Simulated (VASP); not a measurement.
Calculation: HSE06 screened hybrid, VASP's PBE PAW potentials (set 64) (plane waves; VASP).

A VASP calculation is set up with these files.

POSCAR:
```
SSi63
1
   10.9370747000     0.0000000000     0.0000000000
    0.0000000000    10.9370747000     0.0000000000
    0.0000000000     0.0000000000    10.9370747000
Si S
63 1
Direct
  0.5004402662   0.9997958992   0.0001982932
  0.6252841686   0.1265313234   0.1265417608
  0.7501965572   0.2505891860   0.9992997798
  0.8738631285   0.3747799180   0.1256114246
  0.7502629542   0.9995503034   0.2507854721
  0.8736989585   0.1256414671   0.3752927598
  0.9998979366   0.9995064246   0.9998891043
  0.1258497240   0.1254806467   0.1256866721
  0.2508205431   0.2506191971   0.9971917860
  0.3745400893   0.3744041524   0.1241882815
  0.4994018038   0.4992094546   0.9988800859
  0.6254975277   0.6253401355   0.1249886832
  0.7503593011   0.7502200370   0.9977244999
  0.8745215989   0.8744096562   0.1249792903
  0.2510417101   0.9975484198   0.2511706716
  0.3749664011   0.1245473405   0.3748217002
  0.4972112069   0.2507654135   0.2506275708
  0.6290187857   0.3696302513   0.3681645754
  0.7507856430   0.4999027737   0.2510728850
  0.8749205112   0.6247310496   0.3750572255
  0.4994599620   0.9988204643   0.4993990821
  0.6252094770   0.1257795311   0.6251608938
  0.7499495680   0.2519086978   0.4990184990
  0.8743123229   0.3750307807   0.6245620124
  0.7500029213   0.9983238158   0.7501566419
  0.8746299168   0.1246465256   0.8746082745
  0.0000717872   0.5000592105   0.0002666561
  0.1266342661   0.6251489537   0.1266421397
  0.2507481539   0.7500722712   0.9994554630
  0.3751188251   0.8736557343   0.1257175324
  0.9977534865   0.2506454049   0.2510476720
  0.1246049122   0.3746460920   0.3746221288
  0.2509641849   0.4970662617   0.2507243124
  0.3700332100   0.6285078388   0.3687647692
  0.5001196519   0.7504824739   0.2513099910
  0.6249417856   0.8747636875   0.3750337435
  0.0000314321   0.9998342360   0.5005042920
  0.1265234208   0.1264977207   0.6253503529
  0.2507097027   0.2506576407   0.4972456336
  0.3683153833   0.3686460818   0.6299716236
  0.6351567574   0.6354732626   0.6353072735
  0.7520857352   0.7519603889   0.4983541152
  0.8747629048   0.8747873865   0.6247499645
  0.2507462835   0.9993071003   0.7502184651
  0.3752799243   0.1251386996   0.8738423012
  0.4995290830   0.2513342140   0.7508300750
  0.6247950581   0.3751056963   0.8746361921
  0.7518270525   0.4985865253   0.7519736415
  0.8750668340   0.6242602716   0.8748487873
  0.9996256364   0.7501604781   0.2507923086
  0.1258331710   0.8735273644   0.3752837585
  0.9990312658   0.4991762829   0.4993413022
  0.1255992025   0.6252330476   0.6251606794
  0.2520138905   0.7498283625   0.4991831351
  0.3750007622   0.8744149961   0.6246010333
  0.9992687119   0.2506719875   0.7501828666
  0.1252814644   0.3750186269   0.8738371900
  0.2511001200   0.4996542918   0.7509164968
  0.3751398612   0.6246725252   0.8748051502
  0.4984067973   0.7519662020   0.7521740590
  0.6244789381   0.8749218100   0.8747452241
  0.9982636042   0.7500415020   0.7502223689
  0.1249998086   0.8744280374   0.8745559312
  0.4892499471   0.4889564678   0.4893184447
```

### INCAR
```
# general
SYSTEM   = SSi63
PREC     = Normal
ENCUT    = 400
LREAL    = Auto
LASPH    = T
ISYM     = 0
NELECT   = 260.0

# electronic loop
EDIFF    = 1E-5
NELM     = 50
NELMIN   = 4
ALGO     = Normal

# smearing
ISMEAR   = 0
SIGMA    = 0.05

# functional
GGA      = PE
LHFCALC  = T
AEXX     = 0.25
HFSCREEN = 0.2
PRECFOCK = Fast

# ions
ISIF     = 0

# output
LWAVE    = F
LCHARG   = F
```

### KPOINTS
```
Automatic mesh
0
Gamma
1 1 1
0 0 0
```

POTCAR, in this order: Si S (PBE.64 set). Program: vasp_gam. Read from the step before: WAVECAR.

Output of the run:

OSZICAR:
```
       N       E                     dE             d eps       ncg     rms          rms(c)
DAV:   1    -0.382331184236E+03   -0.38233E+03   -0.12528E+01   330   0.788E+00    0.193E+01
DAV:   2    -0.382426283300E+03   -0.95099E-01   -0.30805E-01   372   0.120E+00    0.126E+01
DAV:   3    -0.382412913418E+03    0.13370E-01   -0.13863E-02   360   0.221E-01    0.747E+00
DAV:   4    -0.382406795709E+03    0.61177E-02   -0.26603E-03   360   0.100E-01    0.431E+00
DAV:   5    -0.382404623491E+03    0.21722E-02   -0.61737E-04   351   0.505E-02    0.247E+00
DAV:   6    -0.382403862239E+03    0.76125E-03   -0.24538E-04   351   0.325E-02    0.141E+00
DAV:   7    -0.382403618635E+03    0.24360E-03   -0.10257E-04   351   0.200E-02    0.797E-01
DAV:   8    -0.382403541088E+03    0.77547E-04   -0.27367E-05   225   0.110E-02    0.458E-01
DAV:   9    -0.382403519821E+03    0.21267E-04   -0.13900E-05   207   0.807E-03    0.258E-01
DAV:  10    -0.382403516018E+03    0.38034E-05   -0.52352E-06   189   0.489E-03
   1 F= -.38240352E+03 E0= -.38240352E+03  d E =-.487766E-07
```

File OUTCAR:
```
------------------------ aborting loop because EDIFF is reached ----------------------------------------
  volume of cell :     1308.29
      direct lattice vectors                 reciprocal lattice vectors
    10.937074700  0.000000000  0.000000000     0.091432127  0.000000000  0.000000000
     0.000000000 10.937074700  0.000000000     0.000000000  0.091432127  0.000000000
     0.000000000  0.000000000 10.937074700     0.000000000  0.000000000  0.091432127
 POSITION                                       TOTAL-FORCE (eV/Angst)
 -----------------------------------------------------------------------------------
      5.47335     10.93484      0.00217         0.018185      0.003157      0.004469
      6.83878      1.38388      1.38400        -0.019916     -0.015976     -0.013728
      8.20496      2.74071     10.92942         0.003362      0.002172      0.005458
      9.55751      4.09900      1.37382        -0.003335      0.027618     -0.003347
      8.20568     10.93216      2.74286         0.003933     -0.006543     -0.009730
      9.55571      1.37415      4.10460         0.004098     -0.013350      0.022565
     10.93596     10.93168     10.93586         0.000000      0.008021      0.004186
      1.37643      1.37239      1.37464        -0.014355     -0.008500     -0.009512
      2.74324      2.74104     10.90636        -0.013311     -0.014839      0.018893
      4.09637      4.09489      1.35826         0.009992      0.013940      0.007250
      5.46199      5.45989     10.92483        -0.002216      0.005340     -0.008643
      6.84111      6.83939      1.36701        -0.006669     -0.003125      0.005939
      8.20674      8.20521     10.91219         0.009297      0.005703      0.020755
      9.56471      9.56348      1.36691         0.006414      0.005874     -0.002698
      2.74566     10.91026      2.74707        -0.013267      0.005514     -0.027312
      4.10104      1.36218      4.09945        -0.004503     -0.000025      0.003181
      5.43804      2.74264      2.74113        -0.007060      0.002712     -0.010423
      6.87963      4.04267      4.02664        -0.079672      0.034910      0.067526
      8.21140      5.46747      2.74600         0.001060      0.001597      0.005289
      9.56907      6.83273      4.10203        -0.016415     -0.003499      0.015907
      5.46263     10.92417      5.46197         0.002145     -0.007410      0.010132
      6.83796      1.37566      6.83743        -0.011858     -0.009496     -0.008575
      8.20225      2.75514      5.45780         0.018478     -0.006785      0.030385
      9.56242      4.10174      6.83088         0.001337      0.012850     -0.001871
      8.20284     10.91874      8.20452         0.015766      0.008481     -0.003849
      9.56589      1.36327      9.56566         0.004585      0.004416      0.004767
      0.00079      5.46918      0.00292        -0.003631      0.026638      0.005177
      1.38501      6.83730      1.38509        -0.014422     -0.021817     -0.017468
      2.74245      8.20360     10.93112         0.001488      0.002584      0.005872
      4.10270      9.55524      1.37498         0.029326     -0.006833     -0.002609
     10.91250      2.74133      2.74573        -0.000893     -0.010701     -0.026740
      1.36281      4.09753      4.09727         0.007257      0.003354      0.009193
      2.74481      5.43645      2.74219         0.004746     -0.003200     -0.006176
      4.04708      6.87404      4.03321         0.026459     -0.069907      0.052680
      5.46985      8.20808      2.74860        -0.007877     -0.007714      0.010214
      6.83503      9.56736      4.10177        -0.004923     -0.013401      0.017395
      0.00034     10.93526      5.47405        -0.000574      0.002147      0.028896
      1.38380      1.38352      6.83950        -0.014413     -0.015120     -0.023701
      2.74203      2.74146      5.43841         0.001716     -0.000511      0.005478
      4.02829      4.03191      6.89005         0.056409      0.040791     -0.073510
      6.94676      6.95022      6.94840         0.042831      0.031990      0.035619
      8.22562      8.22425      5.45054         0.011098      0.008630      0.058079
      9.56735      9.56761      6.83294         0.001163     -0.003653     -0.034526
      2.74243     10.92950      8.20520         0.001910     -0.004823     -0.015035
      4.10446      1.36865      9.55728         0.022904      0.007019     -0.004460
      5.46339      2.74886      8.21188         0.001669      0.010066     -0.014197
      6.83343      4.10256      9.56596        -0.004140      0.007595     -0.003852
      8.22279      5.45308      8.22439         0.017104      0.046305      0.000655
      9.57067      6.82758      9.56829        -0.001176     -0.030543     -0.000379
     10.93298      8.20456      2.74293        -0.004848     -0.000327     -0.008766
      1.37625      9.55383      4.10451        -0.009958      0.003694      0.018903
     10.92648      5.45953      5.46133        -0.018551      0.008746      0.005627
      1.37369      6.83822      6.83743        -0.002256     -0.011796     -0.007688
      2.75629      8.20093      5.45960        -0.001646      0.010262      0.024179
      4.10141      9.56354      6.83131         0.018707     -0.007794     -0.001554
     10.92908      2.74162      8.20481        -0.009663     -0.000282     -0.011664
      1.37021      4.10161      9.55722         0.000709      0.019014     -0.003710
      2.74630      5.46476      8.21283         0.016865      0.004418     -0.008832
      4.10293      6.83209      9.56781         0.009004     -0.005750     -0.010678
      5.45111      8.22431      8.22658         0.043237      0.009459     -0.003476
      6.82997      9.56909      9.56715        -0.029620     -0.003401      0.003121
     10.91808      8.20326      8.20524         0.009458      0.009357     -0.003254
      1.36713      9.56368      9.56508        -0.001918     -0.000702      0.003942
      5.35096      5.34775      5.35171        -0.099631     -0.086549     -0.129770
 -----------------------------------------------------------------------------------
    total drift:                                0.059884      0.039442      0.071480
  FREE ENERGIE OF THE ION-ELECTRON SYSTEM (eV)
  ---------------------------------------------------
  free  energy   TOTEN  =      -382.4035160175 eV

  energy  without entropy=     -382.4035159688  energy(sigma->0) =     -382.40351599

  exchange ACFDT corr.  =         0.00000000  see jH, gK, PRB 81, 115126
```
(Selected blocks of OUTCAR.)

The cell is charged, with a uniform compensating background. The supercell is sampled at Γ alone, which is coarse: total energies, pressure and levels can be off, energies of defects by several tenths of an eV.

The cell is a supercell with a defect, built from Si (diamond): S_Si, charge -2. The cell's shape comes from a PBE relaxation. The run is not spin-polarised, so no state with unpaired spins was tried.
